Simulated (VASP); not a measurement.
Method: PBE GGA, VASP's PBE PAW potentials (set 64) (plane waves; VASP).

VASP input:

INCAR:
```
ALGO = Normal
DIPOL = 0.5 0.5 0.5
EDIFF = 1E-5
EDIFFG = -0.03
ENCUT = 450
GGA = PE
IBRION = 2
IDIPOL = 3
ISIF = 2
ISMEAR = 0
LASPH = .TRUE.
LCHARG = .FALSE.
LDIPOL = .TRUE.
LMAXMIX = 4
LREAL = Auto
LWAVE = .TRUE.
NELM = 100
NELMIN = 4
NSW = 50
PREC = Normal
SIGMA = 0.05
SYSTEM = BAs(110) slab
```

**KPOINTS**
```
Regular mesh
0
G
4 6 1
0 0 0
```

POSCAR:
```
BAs(110) slab
1.0
  4.8164120872   0.0000000000   0.0000000000
  0.0000000000   3.4057172306   0.0000000000
  0.0000000000   0.0000000000  32.1428520403
B As
10 10
Cart
  0.0000000000   0.0000000000  23.7342819466
  2.4082060436   1.7028586153  22.0314179312
  0.0000000000   0.0000000000  20.3285860586
  2.4082060436   1.7028586153  18.6257220432
  0.0000000000   0.0000000000  16.9228580278
  2.4082060436   1.7028586153  15.2199940125
  0.0000000000   0.0000000000  13.5171299971
  2.4082060436   1.7028586153  11.8142659817
  0.0000000000   0.0000000000  10.1114341091
  2.4082060436   1.7028586153   8.4085700937
  1.2041030218   0.0000000000  22.0314179312
  3.6123090654   1.7028586153  23.7342819466
  1.2041030218   0.0000000000  18.6257220432
  3.6123090654   1.7028586153  20.3285860586
  1.2041030218   0.0000000000  15.2199940125
  3.6123090654   1.7028586153  16.9228580278
  1.2041030218   0.0000000000  11.8142659817
  3.6123090654   1.7028586153  13.5171299971
  1.2041030218   0.0000000000   8.4085700937
  3.6123090654   1.7028586153  10.1114341091
```

POTCAR, in this order: B As (PBE.64 set). Program: vasp_std.

The resulting files:

### OSZICAR
```
...
   7 F= -.11106818E+03 E0= -.11106818E+03  d E =-.817479E-01
       N       E                     dE             d eps       ncg     rms          rms(c)
DAV:   1    -0.111071496738E+03   -0.33214E-02   -0.37812E-01  1236   0.245E+00    0.174E-01
DAV:   2    -0.111072506187E+03   -0.10094E-02   -0.14305E-02  1512   0.433E-01    0.817E-02
DAV:   3    -0.111072486446E+03    0.19741E-04   -0.77470E-04  1600   0.104E-01    0.437E-02
DAV:   4    -0.111072481746E+03    0.47003E-05   -0.97684E-05  1560   0.432E-02
   8 F= -.11107248E+03 E0= -.11107248E+03  d E =-.860469E-01
       N       E                     dE             d eps       ncg     rms          rms(c)
DAV:   1    -0.111086083933E+03   -0.13597E-01   -0.14205E+00  1236   0.465E+00    0.320E-01
DAV:   2    -0.111091124111E+03   -0.50402E-02   -0.64377E-02  1512   0.841E-01    0.156E-01
DAV:   3    -0.111090925689E+03    0.19842E-03   -0.21789E-03  1696   0.169E-01    0.867E-02
DAV:   4    -0.111090869558E+03    0.56131E-04   -0.42196E-04  1528   0.807E-02    0.208E-02
DAV:   5    -0.111090880603E+03   -0.11045E-04   -0.83644E-05  1448   0.331E-02    0.114E-02
DAV:   6    -0.111090881299E+03   -0.69592E-06   -0.29894E-06   928   0.746E-03
   9 F= -.11109088E+03 E0= -.11109088E+03  d E =-.183996E-01
       N       E                     dE             d eps       ncg     rms          rms(c)
DAV:   1    -0.111090897403E+03   -0.16800E-04   -0.19956E-03  1278   0.174E-01    0.117E-02
DAV:   2    -0.111090905502E+03   -0.80993E-05   -0.97769E-05  1520   0.325E-02    0.605E-03
DAV:   3    -0.111090905291E+03    0.21142E-06   -0.22322E-06   848   0.639E-03    0.356E-03
DAV:   4    -0.111090905497E+03   -0.20593E-06   -0.16237E-06   714   0.522E-03
  10 F= -.11109091E+03 E0= -.11109091E+03  d E =-.184238E-01
       N       E                     dE             d eps       ncg     rms          rms(c)
DAV:   1    -0.111099514079E+03   -0.86088E-02   -0.10623E+00  1224   0.428E+00    0.243E-01
DAV:   2    -0.111101573696E+03   -0.20596E-02   -0.29314E-02  1520   0.610E-01    0.126E-01
DAV:   3    -0.111101433704E+03    0.13999E-03   -0.15300E-03  1632   0.143E-01    0.669E-02
DAV:   4    -0.111101413579E+03    0.20124E-04   -0.20515E-04  1536   0.601E-02    0.238E-02
DAV:   5    -0.111101421663E+03   -0.80841E-05   -0.49998E-05  1344   0.261E-02
  11 F= -.11110142E+03 E0= -.11110142E+03  d E =-.105162E-01
       N       E                     dE             d eps       ncg     rms          rms(c)
DAV:   1    -0.111101590501E+03   -0.17692E-03   -0.27864E-02  1248   0.694E-01    0.411E-02
DAV:   2    -0.111101649604E+03   -0.59103E-04   -0.77337E-04  1520   0.989E-02    0.211E-02
DAV:   3    -0.111101647808E+03    0.17963E-05   -0.38757E-05  1256   0.236E-02    0.110E-02
DAV:   4    -0.111101648796E+03   -0.98769E-06   -0.72818E-06   912   0.116E-02
  12 F= -.11110165E+03 E0= -.11110165E+03  d E =-.107433E-01
       N       E                     dE             d eps       ncg     rms          rms(c)
DAV:   1    -0.111105865507E+03   -0.42177E-02   -0.41089E-01  1224   0.262E+00    0.156E-01
DAV:   2    -0.111106740290E+03   -0.87478E-03   -0.11349E-02  1496   0.382E-01    0.816E-02
DAV:   3    -0.111106679574E+03    0.60716E-04   -0.47619E-04  1672   0.828E-02    0.449E-02
DAV:   4    -0.111106672117E+03    0.74574E-05   -0.10467E-04  1496   0.428E-02    0.110E-02
DAV:   5    -0.111106676063E+03   -0.39459E-05   -0.26829E-05  1088   0.192E-02
  13 F= -.11110668E+03 E0= -.11110668E+03  d E =-.502727E-02
       N       E                     dE             d eps       ncg     rms          rms(c)
DAV:   1    -0.111107400764E+03   -0.72865E-03   -0.27617E-01  1224   0.215E+00    0.131E-01
DAV:   2    -0.111108001249E+03   -0.60048E-03   -0.76474E-03  1496   0.313E-01    0.670E-02
DAV:   3    -0.111107963429E+03    0.37820E-04   -0.31725E-04  1672   0.679E-02    0.362E-02
DAV:   4    -0.111107960515E+03    0.29137E-05   -0.67767E-05  1496   0.345E-02
  14 F= -.11110796E+03 E0= -.11110796E+03  d E =-.631172E-02
       N       E                     dE             d eps       ncg     rms          rms(c)
DAV:   1    -0.111110836068E+03   -0.28726E-02   -0.48922E-01  1224   0.286E+00    0.155E-01
DAV:   2    -0.111111839034E+03   -0.10030E-02   -0.13187E-02  1552   0.410E-01    0.917E-02
DAV:   3    -0.111111778892E+03    0.60143E-04   -0.64290E-04  1653   0.966E-02    0.468E-02
DAV:   4    -0.111111774625E+03    0.42668E-05   -0.80380E-05  1504   0.421E-02
  15 F= -.11111177E+03 E0= -.11111177E+03  d E =-.381411E-02
       N       E                     dE             d eps       ncg     rms          rms(c)
DAV:   1    -0.111112087334E+03   -0.30844E-03   -0.14304E-01  1224   0.155E+00    0.841E-02
DAV:   2    -0.111112388945E+03   -0.30161E-03   -0.38461E-03  1552   0.221E-01    0.495E-02
DAV:   3    -0.111112375814E+03    0.13131E-04   -0.18936E-04  1680   0.525E-02    0.255E-02
DAV:   4    -0.111112376461E+03   -0.64755E-06   -0.21141E-05  1104   0.225E-02
  16 F= -.11111238E+03 E0= -.11111238E+03  d E =-.441595E-02
       N       E                     dE             d eps       ncg     rms          rms(c)
DAV:   1    -0.111114062092E+03   -0.16863E-02   -0.45970E-01  1224   0.268E+00    0.162E-01
DAV:   2    -0.111115290939E+03   -0.12288E-02   -0.15295E-02  1552   0.424E-01    0.874E-02
DAV:   3    -0.111115240056E+03    0.50883E-04   -0.50941E-04  1744   0.896E-02    0.504E-02
DAV:   4    -0.111115234083E+03    0.59736E-05   -0.10857E-04  1512   0.431E-02    0.158E-02
DAV:   5    -0.111115238170E+03   -0.40876E-05   -0.23228E-05  1096   0.174E-02
  17 F= -.11111524E+03 E0= -.11111524E+03  d E =-.286171E-02
       N       E                     dE             d eps       ncg     rms          rms(c)
DAV:   1    -0.111115284551E+03   -0.50468E-04   -0.28525E-02  1230   0.667E-01    0.421E-02
DAV:   2    -0.111115364047E+03   -0.79496E-04   -0.96299E-04  1560   0.106E-01    0.221E-02
DAV:   3    -0.111115361401E+03    0.26455E-05   -0.28207E-05  1208   0.224E-02    0.126E-02
DAV:   4    -0.111115361776E+03   -0.37502E-06   -0.10271E-05   888   0.129E-02
  18 F= -.11111536E+03 E0= -.11111536E+03  d E =-.298531E-02
       N       E                     dE             d eps       ncg     rms          rms(c)
DAV:   1    -0.111115395794E+03   -0.34392E-04   -0.13328E-01  1224   0.149E+00    0.944E-02
DAV:   2    -0.111115802264E+03   -0.40647E-03   -0.50348E-03  1512   0.248E-01    0.473E-02
DAV:   3    -0.111115780830E+03    0.21434E-04   -0.20107E-04  1696   0.575E-02    0.270E-02
DAV:   4    -0.111115780052E+03    0.77841E-06   -0.46908E-05  1384   0.257E-02
  19 F= -.11111578E+03 E0= -.11111578E+03  d E =-.418276E-03
       N       E                     dE             d eps       ncg     rms          rms(c)
DAV:   1    -0.111115851897E+03   -0.71067E-04   -0.13951E-02  1230   0.481E-01    0.283E-02
DAV:   2    -0.111115892008E+03   -0.40111E-04   -0.52744E-04  1528   0.809E-02    0.149E-02
DAV:   3    -0.111115888732E+03    0.32765E-05   -0.18045E-05  1072   0.183E-02    0.887E-03
DAV:   4    -0.111115888022E+03    0.70940E-06   -0.97842E-06   702   0.123E-02
  20 F= -.11111589E+03 E0= -.11111589E+03  d E =-.526246E-03
       N       E                     dE             d eps       ncg     rms          rms(c)
DAV:   1    -0.111116021430E+03   -0.13270E-03   -0.34766E-02  1224   0.758E-01    0.481E-02
DAV:   2    -0.111116123103E+03   -0.10167E-03   -0.13175E-03  1560   0.126E-01    0.253E-02
DAV:   3    -0.111116114665E+03    0.84380E-05   -0.52269E-05  1416   0.319E-02    0.146E-02
DAV:   4    -0.111116114091E+03    0.57432E-06   -0.17994E-05   887   0.165E-02
  21 F= -.11111611E+03 E0= -.11111611E+03  d E =-.226069E-03
```

OUTCAR:
```
------------------------ aborting loop because EDIFF is reached ----------------------------------------
  FORCE on cell =-STRESS in cart. coord.  units (eV):
  Direction    XX          YY          ZZ          XY          YZ          ZX
  --------------------------------------------------------------------------------------
  Total        0.7853948     -2.0095824     -0.6174471      0.0000000      0.0000000      0.0000000
  in kB        2.3866127     -6.1066041     -1.8762630      0.0000000      0.0000000      0.0000000
  external PRESSURE =      -1.8654181 kB  Pullay stress =       0.0000000 kB
  volume of cell :      527.25
      direct lattice vectors                 reciprocal lattice vectors
     4.816412087  0.000000000  0.000000000     0.207623430  0.000000000  0.000000000
     0.000000000  3.405717231  0.000000000     0.000000000  0.293623907  0.000000000
     0.000000000  0.000000000 32.142852040     0.000000000  0.000000000  0.031111116
  FREE ENERGIE OF THE ION-ELECTRON SYSTEM (eV)
  ---------------------------------------------------
  free  energy   TOTEN  =      -111.1161140909 eV

  energy  without entropy=     -111.1161139472  energy(sigma->0) =     -111.11611402

 reached required accuracy - stopping structural energy minimisation
```
(Selected blocks of OUTCAR.)

**CONTCAR**
```
BAs(110) slab
   1.00000000000000
     4.8164120871999998    0.0000000000000000    0.0000000000000000
     0.0000000000000000    3.4057172306000001    0.0000000000000000
     0.0000000000000000    0.0000000000000000   32.1428520402999993
  B               As
    10    10
Direct
     0.9461795865560716    0.0000000000000000    0.7267545719290389
     0.5076109102163847    0.5000000000000000    0.6861431712501782
     0.0062141923978654    0.0000000000000000    0.6323096715703139
     0.5082586421441811    0.5000000000000000    0.5796479304549477
     0.0080487666926303    0.0000000000000000    0.5265239300115195
     0.5080487666926305    0.5000000000000000    0.4734760699884806
     0.0082586421441812    0.0000000000000000    0.4203520695450524
     0.5062141923978654    0.5000000000000000    0.3676903284296860
     0.0076109102163848    0.0000000000000000    0.3138568287498217
     0.4461795865560716    0.5000000000000000    0.2732454280709611
     0.2621967686660605    0.0000000000000000    0.6858023741716401
     0.7382457927536458    0.5000000000000000    0.7440117679315660
     0.2583538288808618    0.0000000000000000    0.5795357187059204
     0.7568494398033824    0.5000000000000000    0.6330150994017397
     0.2580420718889159    0.0000000000000000    0.4734019823722846
     0.7580420718889158    0.5000000000000000    0.5265980176277155
     0.2568494398033824    0.0000000000000000    0.3669849005982602
     0.7583538288808620    0.5000000000000000    0.4204642812940796
     0.2382457927536458    0.0000000000000000    0.2559882320684339
     0.7621967686660603    0.5000000000000000    0.3141976258283598
```

### OUTCAR
```
 val. band max:        0.6440276774   @ k =   0.0000   0.0000   0.0000

 cond. band min:       0.9609854346   @ k =   0.0000   0.5000   0.0000


 Fermi energy:         0.7998925043

 k-point     1 :       0.0000    0.0000    0.0000
  band No.  band energies     occupation
      1     -14.3452      2.00000
      2     -14.0293      2.00000
      3     -13.5422      2.00000
      4     -12.8872      2.00000
      5     -12.1037      2.00000
      6     -11.3330      2.00000
      7     -10.7176      2.00000
      8     -10.4085      2.00000
      9     -10.2845      2.00000
     10     -10.2572      2.00000
     11      -7.6024      2.00000
     12      -7.3953      2.00000
     13      -7.0603      2.00000
     14      -6.5482      2.00000
     15      -5.8419      2.00000
     16      -5.0258      2.00000
     17      -4.8927      2.00000
     18      -4.8192      2.00000
     19      -4.2001      2.00000
     20      -3.9975      2.00000
     21      -3.6629      2.00000
     22      -3.3218      2.00000
     23      -3.1736      2.00000
     24      -2.9304      2.00000
     25      -2.7897      2.00000
     26      -2.7258      2.00000
     27      -2.5482      2.00000
     28      -2.0284      2.00000
     29      -1.7098      2.00000
     30      -1.7015      2.00000
     31      -1.4073      2.00000
     32      -0.7761      2.00000
     33      -0.5571      2.00000
     34      -0.4340      2.00000
     35      -0.2199      2.00000
     36       0.1926      2.00000
     37       0.4026      2.00000
     38       0.4740      2.00000
     39       0.5831      2.00000
     40       0.6440      1.99999
     41       2.2115      0.00000
     42       2.3029      0.00000
     43       2.4061      0.00000
     44       2.6861      0.00000
     45       2.8613      0.00000
     46       3.2341      0.00000
     47       3.4072      0.00000
     48       3.9271      0.00000
     49       3.9333      0.00000
     50       4.1081      0.00000
     51       4.2137      0.00000
...
```

At this cut-off the stress carries a Pulay error, which pulls relaxed volumes low.

The cell is a thin slab with vacuum, built from BAs (zinc blende): (110) face.
